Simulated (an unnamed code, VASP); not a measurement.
# Cross-check of In2O between VASP and the unnamed code, part 2 of 2

One calculation is typed for both programs; each brings its own data sets. How far apart do they land? The cell is generated by rule, not measured, and may not be a known phase. The cell is taken from a series of runs on this material, whose earlier steps may have relaxed, scaled, displaced or heated it; both programs get it as it stands.

VASP 6.6.1 and the unnamed code.

So far. Step 2 (VASP: single point, PBEsol, pair 1): The run ends at a pressure of 0.32 GPa, with forces up to 0.16 eV/Å. Step 3 (unnamed code: single point, PBEsol, pair 1): The run ends at a pressure of 0.16 GPa, with forces up to 0.17 eV/Å.

The structure was built from a prototype and need not be the compound's stable phase.

## Step 5: unnamed code: single point, PBEsol, pair 2

Level of this step: the unnamed code beside VASP: Kohn-Sham DFT, plane waves, PBEsol (unnamed code).

With cell and atoms fixed, the geometry can't cause a difference; cores, projectors, grids and the points listed under the comparison can.

The cell is taken from a series of runs on this material, whose earlier steps may have relaxed, scaled, displaced or heated it; both programs get it as it stands.

File input.yaml:

```yaml
crystal:
  lattice:
    - [5.0239327562, 0.0, 0.0]
    - [0.0, 5.0239327562, 0.0]
    - [0.0, 0.0, 10.0478655124]
  atoms:
    - { symbol: O, position: [0.0, 0.027866615, 0.0] }
    - { symbol: O, position: [0.0, -0.027866615, 0.5] }
    - { symbol: O, position: [0.472133385, 0.5, 0.25] }
    - { symbol: O, position: [0.527866615, 0.5, 0.75] }
    - { symbol: In, position: [0.2510358153, 0.2489641847, 0.125] }
    - { symbol: In, position: [0.2489641847, 0.2510358153, 0.625] }
    - { symbol: In, position: [0.7510358153, 0.7489641847, 0.125] }
    - { symbol: In, position: [0.7489641847, 0.7510358153, 0.625] }
    - { symbol: In, position: [0.7510358153, 0.2510358153, 0.375] }
    - { symbol: In, position: [0.7489641847, 0.2489641847, 0.875] }
    - { symbol: In, position: [0.2510358153, 0.7510358153, 0.375] }
    - { symbol: In, position: [0.2489641847, 0.7489641847, 0.875] }
kpoints:
  mp_grid: { grid: [8, 8, 4] }
hamiltonian:
  xc: pbesol
scf:
  occupations: { method: methfessel_paxton, width: 0.2 }
output:
  forces: true
  stress: true
  eigenvalues: true
```

Launch:

```bash
$ dft run input.yaml --threads 8 --pin off --max-ram 14336MiB --backend cpu --events-out ev --progress --plain --runs-dir out
```

Numbers of over 12 decimals in the logs are rounded to 6 here.

Log:

```text
[...]
Crystal: 12 atoms, lattice volume = 253.607 Å³
Basis set: ecut = 420 eV, 5013 PW (Γ), exchange–correlation on 72×72×144 points (8 copies of the dense FFT grid, shifted against one another)
Bands: 77, of which v1, the nominal top of the filled ones, is band 64 counted from 1 (63 counted from 0)
Symmetry: 8 space group operations
[...]
k-point 0: bands = [... 60 lower, 7.0593, 8.7880, 8.7880, 9.3650, 9.6450, 10.2180, 10.2180, 10.5130, ... 9 higher]
  k-point 1: bands = [... 60 lower, 7.2697, 8.0433, 9.4186, 9.6790, 9.7182, 10.1122, 10.1630, 10.3332, ... 9 higher]
  k-point 2: bands = [... 60 lower, 7.4900, 7.4900, 9.6791, 9.6791, 9.9054, 9.9054, 10.2028, 10.2028, ... 9 higher]
  k-point 44: bands = [... 60 lower, 8.3426, 8.3426, 8.3894, 8.3894, 8.8016, 8.8016, 8.9201, 8.9201, ... 9 higher]
[key lines of the parts left out:]
SCF converged after 7 iterations
Free energy (F): -46440.240559 eV
Fermi energy:    8.876715 eV
P = ⅓ Tr σ = 0.5060 GPa (5.060 kbar)
```

Wall time 5.9 s (8 threads of Intel Xeon Platinum 8488C (Sapphire Rapids), shared host); peak memory 1.4 GiB.

The run ends at a pressure of 0.51 GPa, with forces up to 0.21 eV/Å.

## Step 6: VASP: single point, PBEsol, pair 2

The same cell, functional, mesh and smearing now go to VASP, with its own data sets.

File INCAR:

```
SYSTEM = In2O
PREC = Accurate
ENCUT = 600
EDIFF = 1E-06
NELM = 120
ISMEAR = 1
SIGMA = 0.2
LREAL = .FALSE.
ALGO = Normal
GGA = PS
NBANDS = 79
LORBIT = 11
LWAVE = .FALSE.
LCHARG = .FALSE.
ISIF = 2
LASPH = .TRUE.
GGA_COMPAT = .FALSE.
KPAR = 2
```

File POSCAR:

```
In2O
1.0
    5.0239327562      0.0000000000      0.0000000000
    0.0000000000      5.0239327562      0.0000000000
    0.0000000000      0.0000000000     10.0478655124
O In
4 8
Direct
    0.0000000000      0.0278666150      0.0000000000
    0.0000000000      0.9721333850      0.5000000000
    0.4721333850      0.5000000000      0.2500000000
    0.5278666150      0.5000000000      0.7500000000
    0.2510358153      0.2489641847      0.1250000000
    0.2489641847      0.2510358153      0.6250000000
    0.7510358153      0.7489641847      0.1250000000
    0.7489641847      0.7510358153      0.6250000000
    0.7510358153      0.2510358153      0.3750000000
    0.7489641847      0.2489641847      0.8750000000
    0.2510358153      0.7510358153      0.3750000000
    0.2489641847      0.7489641847      0.8750000000
```

File KPOINTS:

```
Automatic mesh
0
Gamma
8 8 4
0 0 0
```

Potentials, in the order of the species: O and In_d (PBE family, release 64).

Launch:

```bash
$ mpirun -np 2 vasp_std
```

Log:

```text
[banner, memory and clock lines left out]
running    2 mpi-ranks, on    1 nodes
[...]
[... a notice as in an earlier step ...]

 LDA part: xc-table for (Slater+PW92), standard interpolation
 POSCAR, INCAR and KPOINTS ok, starting setup
[...]
entering main loop
       N       E                     dE             d eps       ncg     rms          rms(c)
DAV:   1     0.174457950923E+04    0.17446E+04   -0.62483E+04  7223   0.242E+03
DAV:   2     0.323239001224E+03   -0.14213E+04   -0.13717E+04  7110   0.662E+02
DAV:   3    -0.867697547021E+01   -0.33192E+03   -0.31299E+03  7467   0.275E+02
DAV:   4    -0.564766891318E+02   -0.47800E+02   -0.46074E+02  9140   0.944E+01
[...]
DAV:  14    -0.485237050764E+02    0.57476E-05   -0.73077E-05  9156   0.558E-02    0.315E-02
DAV:  15    -0.485237018615E+02    0.32149E-05   -0.10674E-05  7140   0.209E-02    0.115E-02
DAV:  16    -0.485237021413E+02   -0.27984E-06   -0.50642E-06  6644   0.995E-03
   1 F= -.48523702E+02 E0= -.48527260E+02  d E =0.106749E-01
```

Hardware: 2 MPI ranks of Intel Xeon 6975P-C (Granite Rapids), shared host.

Parts of OUTCAR (step 6):

```text
  Total        1.0295316      1.0295316      0.9417266      0.0000000      0.0000000      0.0000000
  in kB        6.5041242      6.5041242      5.9494112      0.0000000      0.0000000      0.0000000
  external PRESSURE =       6.3192199 kB  Pullay stress =       0.0000000 kB

 POSITION                                       TOTAL-FORCE (eV/Angst)
 -----------------------------------------------------------------------------------
      0.00000      0.14000      0.00000         0.000000      0.168723     -0.000000
      0.00000      4.88393      5.02393         0.000000     -0.168723      0.000000
      2.37197      2.51197      2.51197        -0.168723      0.000000      0.000000
      2.65197      2.51197      7.53590         0.168723      0.000000     -0.000000
      1.26119      1.25078      1.25598         0.151874     -0.151874      0.000000
      1.25078      1.26119      6.27992        -0.033926      0.033926     -0.000000
      3.77315      3.76275      1.25598         0.033926     -0.033926     -0.000000
      3.76275      3.77315      6.27992        -0.151874      0.151874      0.000000
      3.77315      1.26119      3.76795         0.033926      0.033926     -0.000000
      3.76275      1.25078      8.79188        -0.151874     -0.151874     -0.000000
      1.26119      3.77315      3.76795         0.151874      0.151874     -0.000000
      1.25078      3.76275      8.79188        -0.033926     -0.033926     -0.000000
 -----------------------------------------------------------------------------------
    total drift:                                0.000000     -0.000000     -0.000000

  FREE ENERGIE OF THE ION-ELECTRON SYSTEM (eV)
  ---------------------------------------------------
  free  energy   TOTEN  =       -48.5237021413 eV

  energy  without entropy=      -48.5343770538  energy(sigma->0) =      -48.52726045

[... 2 parts as in an earlier step ...]

[... 1 further part left out ...]
[key lines of the parts left out:]
E-fermi :   6.2510
```

The run ends at a pressure of 0.63 GPa, with forces up to 0.21 eV/Å.

## Step 7: Side by side

Both answers:

```
      quantity  unnamed  VASP  difference
pressure (GPa)    0.51  0.63       -0.13
```

Forces on 8 of the 12 atoms, those with the largest forces and the largest differences (eV/Å; atoms numbered as in POSCAR):

```
atom        unnamed x, y, z           VASP x, y, z
  O1    0.000, 0.187, 0.000    0.000, 0.169, 0.000
  O2   0.000, -0.187, 0.000   0.000, -0.169, 0.000
  O3   -0.187, 0.000, 0.000   -0.169, 0.000, 0.000
  O4    0.187, 0.000, 0.000    0.169, 0.000, 0.000
 In5   0.150, -0.150, 0.000   0.152, -0.152, 0.000
 In8   -0.150, 0.150, 0.000   -0.152, 0.152, 0.000
In10  -0.150, -0.150, 0.000  -0.152, -0.152, 0.000
In11    0.150, 0.150, 0.000    0.152, 0.152, 0.000
```

The forces differ by 6.2 meV/Å r.m.s., which is 6.8 % of the r.m.s. force of 0.092 eV/Å (both taken over all components).

## Step 8: VASP: single point, PBEsol, pair 3

A single point takes one fixed geometry, so differences don't come from the geometry; what else differs is listed under the comparison.

INCAR is that of step 6.

File POSCAR:

```
In2O
1.0
    5.0239327562      0.0000000000      0.0000000000
    0.0000000000      5.0239327562      0.0000000000
    0.0000000000      0.0000000000     10.0478655124
O In
4 8
Direct
    0.0000000000      0.0437903950      0.0000000000
    0.0000000000      0.9562096050      0.5000000000
    0.4562096050      0.5000000000      0.2500000000
    0.5437903950      0.5000000000      0.7500000000
    0.2516277097      0.2483722903      0.1250000000
    0.2483722903      0.2516277097      0.6250000000
    0.7516277097      0.7483722903      0.1250000000
    0.7483722903      0.7516277097      0.6250000000
    0.7516277097      0.2516277097      0.3750000000
    0.7483722903      0.2483722903      0.8750000000
    0.2516277097      0.7516277097      0.3750000000
    0.2483722903      0.7483722903      0.8750000000
```

KPOINTS is that of step 6.

Launch:

```bash
$ mpirun -np 2 vasp_std
```

Log:

```text
[... set-up lines as in an earlier step ...]
 entering main loop
       N       E                     dE             d eps       ncg     rms          rms(c)
DAV:   1     0.174428296343E+04    0.17443E+04   -0.62415E+04  7178   0.242E+03
DAV:   2     0.322552239029E+03   -0.14217E+04   -0.13713E+04  7110   0.660E+02
DAV:   3    -0.915550377592E+01   -0.33171E+03   -0.31241E+03  7518   0.275E+02
DAV:   4    -0.564601994036E+02   -0.47305E+02   -0.45708E+02  9180   0.947E+01
[...]
DAV:  14    -0.485660560354E+02   -0.20046E-05   -0.33769E-05  8900   0.417E-02    0.205E-02
DAV:  15    -0.485660503376E+02    0.56978E-05   -0.14026E-05  7468   0.217E-02    0.814E-03
DAV:  16    -0.485660506190E+02   -0.28139E-06   -0.37802E-06  6452   0.870E-03
   1 F= -.48566051E+02 E0= -.48566757E+02  d E =0.211801E-02
```

From OUTCAR (step 8):

```text
  Total        2.3235803      2.3235803      2.0743858      0.0000000      0.0000000      0.0000000
  in kB       14.6793500     14.6793500     13.1050494      0.0000000      0.0000000      0.0000000
  external PRESSURE =      14.1545832 kB  Pullay stress =       0.0000000 kB

 POSITION                                       TOTAL-FORCE (eV/Angst)
 -----------------------------------------------------------------------------------
      0.00000      0.22000      0.00000        -0.000000      0.030906     -0.000000
      0.00000      4.80393      5.02393        -0.000000     -0.030906     -0.000000
      2.29197      2.51197      2.51197        -0.030906      0.000000     -0.000000
      2.73197      2.51197      7.53590         0.030906      0.000000     -0.000000
      1.26416      1.24781      1.25598         0.268446     -0.268446     -0.000000
      1.24781      1.26416      6.27992        -0.017943      0.017943      0.000000
      3.77613      3.75977      1.25598         0.017943     -0.017943      0.000000
      3.75977      3.77613      6.27992        -0.268446      0.268446     -0.000000
      3.77613      1.26416      3.76795         0.017943      0.017943     -0.000000
      3.75977      1.24781      8.79188        -0.268446     -0.268446     -0.000000
      1.26416      3.77613      3.76795         0.268446      0.268446     -0.000000
      1.24781      3.75977      8.79188        -0.017943     -0.017943     -0.000000
 -----------------------------------------------------------------------------------
    total drift:                                0.000000     -0.000000      0.000000

  FREE ENERGIE OF THE ION-ELECTRON SYSTEM (eV)
  ---------------------------------------------------
  free  energy   TOTEN  =       -48.5660506190 eV

  energy  without entropy=      -48.5681686300  energy(sigma->0) =      -48.56675662

[... 2 parts as in an earlier step ...]

[... 1 further part left out ...]
[key lines of the parts left out:]
E-fermi :   6.2605
```

The run ends at a pressure of 1.42 GPa, with forces up to 0.38 eV/Å.

## Step 9: unnamed code: single point, PBEsol, pair 3

The same cell, functional, mesh and smearing now go to the unnamed code, which takes its cutoff from its data sets.

The cell is taken from a series of runs on this material, whose earlier steps may have relaxed, scaled, displaced or heated it; both programs get it as it stands.

File input.yaml:

```yaml
crystal:
  lattice:
    - [5.0239327562, 0.0, 0.0]
    - [0.0, 5.0239327562, 0.0]
    - [0.0, 0.0, 10.0478655124]
  atoms:
    - { symbol: O, position: [0.0, 0.043790395, 0.0] }
    - { symbol: O, position: [0.0, -0.043790395, 0.5] }
    - { symbol: O, position: [0.456209605, 0.5, 0.25] }
    - { symbol: O, position: [0.543790395, 0.5, 0.75] }
    - { symbol: In, position: [0.2516277097, 0.2483722903, 0.125] }
    - { symbol: In, position: [0.2483722903, 0.2516277097, 0.625] }
    - { symbol: In, position: [0.7516277097, 0.7483722903, 0.125] }
    - { symbol: In, position: [0.7483722903, 0.7516277097, 0.625] }
    - { symbol: In, position: [0.7516277097, 0.2516277097, 0.375] }
    - { symbol: In, position: [0.7483722903, 0.2483722903, 0.875] }
    - { symbol: In, position: [0.2516277097, 0.7516277097, 0.375] }
    - { symbol: In, position: [0.2483722903, 0.7483722903, 0.875] }
kpoints:
  mp_grid: { grid: [8, 8, 4] }
hamiltonian:
  xc: pbesol
scf:
  occupations: { method: methfessel_paxton, width: 0.2 }
output:
  forces: true
  stress: true
  eigenvalues: true
```

Launch:

```bash
$ dft run input.yaml --threads 8 --pin off --max-ram 14336MiB --backend cpu --events-out ev --progress --plain --runs-dir out
```

Log:

```text
[...]
Crystal: 12 atoms, lattice volume = 253.607 Å³
Basis set: ecut = 420 eV, 5013 PW (Γ), exchange–correlation on 72×72×144 points (8 copies of the dense FFT grid, shifted against one another)
Bands: 77, of which v1, the nominal top of the filled ones, is band 64 counted from 1 (63 counted from 0)
Symmetry: 8 space group operations
[...]
k-point 0: bands = [... 60 lower, 7.0854, 8.7650, 8.7650, 9.1305, 9.6540, 10.2567, 10.2567, 10.8172, ... 9 higher]
  k-point 1: bands = [... 60 lower, 7.2664, 8.0284, 9.2115, 9.6257, 9.7263, 10.1263, 10.2345, 10.6053, ... 9 higher]
  k-point 2: bands = [... 60 lower, 7.4779, 7.4779, 9.5698, 9.5698, 9.9127, 9.9127, 10.3787, 10.3787, ... 9 higher]
  k-point 44: bands = [... 60 lower, 8.2847, 8.2847, 8.3912, 8.3912, 8.7810, 8.7810, 9.0575, 9.0575, ... 9 higher]
[key lines of the parts left out:]
SCF converged after 8 iterations
Free energy (F): -46440.290193 eV
Fermi energy:    8.885718 eV
P = ⅓ Tr σ = 1.2948 GPa (12.948 kbar)
```

Run time: 6.2 s. Hardware: 8 threads of Intel Xeon Platinum 8488C (Sapphire Rapids), shared host; peak memory 1.4 GiB.

The run ends at a pressure of 1.29 GPa, with forces up to 0.37 eV/Å.

## Step 10: Comparison

Compared:

```
      quantity  unnamed  VASP  difference
pressure (GPa)    1.29  1.42       -0.12
```

Forces on 7 of the 12 atoms, those with the largest forces and the largest differences (eV/Å; atoms numbered as in POSCAR):

```
atom        unnamed x, y, z           VASP x, y, z
  O1    0.000, 0.059, 0.000    0.000, 0.031, 0.000
  O2   0.000, -0.059, 0.000   0.000, -0.031, 0.000
  O4    0.059, 0.000, 0.000    0.031, 0.000, 0.000
 In5   0.264, -0.264, 0.000   0.268, -0.268, 0.000
 In8   -0.264, 0.264, 0.000   -0.268, 0.268, 0.000
In10  -0.264, -0.264, 0.000  -0.268, -0.268, 0.000
In11    0.264, 0.264, 0.000    0.268, 0.268, 0.000
```

The forces differ by 9.5 meV/Å r.m.s., which is 7.5 % of the r.m.s. force of 0.127 eV/Å (both taken over all components).

## Step 11: What came out

```json
{
 "r.m.s. force difference (single point, PBEsol, pair 1)": "3.5 meV/Å",
 "r.m.s. force difference (single point, PBEsol, pair 2)": "6.2 meV/Å",
 "r.m.s. force difference (single point, PBEsol, pair 3)": "9.5 meV/Å"
}
```

What this shows: The r.m.s. force difference is 9.5 meV/Å (single point, PBEsol, pair 3), within the 12 meV/Å picked in this series as the mark of a large difference. 3 further pairs of this series are not shown here. How closely two codes agree says nothing of how well the functional describes the real material.

[Lines on the potential files, build, host, timing and source positions are cut from VASP's logs without a mark.]

[Logs are printed without paths, hosts, clocks, repeated set-up lines and the standing remarks that a program may print on its own settings, such as how far it seeks lower states.]

[Hosts, paths, dates, database ids (printed as entryN), source tags and the programs' standing remarks are cut or masked in the printed files.]

[VASP runs that did not converge can be left out without a line of their own.]
